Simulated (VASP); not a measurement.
Data:

```xyz
3
Lattice="1.8148 -3.1434 0.0000 1.8148 3.1434 0.0000 0.0000 0.0000 5.8256" Properties=species:S:1:pos:R:3 pbc="T T T"
Zr     0.0000     0.0000     0.0000
S      1.8148     1.0478     1.4534
S      1.8148    -1.0478     4.3722
```

All values below come from PBEsol GGA, VASP's PBE PAW potentials (set 64) (plane waves; VASP). Numerical set-up: 480 eV cut-off, 10×10×6 Γ-centred mesh, Gaussian smearing of 0.050 eV, potentials Zr_sv S.

Without a dispersion term in the relaxation, distances and binding between the weakly bound layers, chains or molecules are unreliable, and so is what depends on them.

Each row applies one change to this cell, which was relaxed at other settings and keeps the small stress of the first row; at a fixed cut-off the stress holds a Pulay part, so it need not integrate to ΔE exactly. Stress is in GPa, positive when the cell is compressed.

| change | ΔE (meV/atom) | σxx | σyy | σzz | largest shear component, with its sign (GPa) | largest force (eV/Å) |
|---|---|---|---|---|---|---|
| none | 0.0 | -0.12 | -0.12 | 0.15 | 0.00 | 0.010 |
| isotropic strain of +0.5 % with the ions relaxed | 0.5 | -0.88 | -0.88 | 0.04 | 0.00 | 0.003 |
| isotropic strain of -0.5 % with the ions relaxed | 0.8 | 0.75 | 0.75 | 0.41 | 0.00 | 0.000 |
| isotropic strain of +1.0 % with the ions relaxed | 2.1 | -1.61 | -1.61 | -0.06 | 0.00 | 0.002 |
| isotropic strain of -1.0 % with the ions relaxed | 2.9 | 1.63 | 1.63 | 0.64 | 0.00 | 0.002 |
| isotropic strain of +1.5 % with the ions relaxed | 4.9 | -2.34 | -2.34 | -0.20 | 0.00 | 0.005 |
| isotropic strain of -1.5 % with the ions relaxed | 6.3 | 2.57 | 2.57 | 0.93 | 0.00 | 0.004 |
| isotropic strain of +2.0 % with the ions relaxed | 8.7 | -3.01 | -3.01 | -0.28 | 0.00 | 0.004 |
| isotropic strain of -2.0 % with the ions relaxed | 11.2 | 3.54 | 3.54 | 1.23 | 0.00 | 0.001 |
| isotropic strain of +2.5 % with the ions relaxed | 13.6 | -3.62 | -3.62 | -0.32 | 0.00 | 0.002 |
| isotropic strain of -2.5 % with the ions relaxed | 17.6 | 4.57 | 4.57 | 1.61 | 0.00 | 0.000 |
| isotropic strain of +3.0 % with the ions relaxed | 19.4 | -4.22 | -4.22 | -0.38 | 0.00 | 0.002 |
| isotropic strain of -3.0 % with the ions relaxed | 25.6 | 5.66 | 5.66 | 2.04 | 0.00 | 0.002 |

Failed runs are left out, and for metals the shear rows, which the mesh's noise covers.

The compound is ZrS2 in the 1T layered structure.
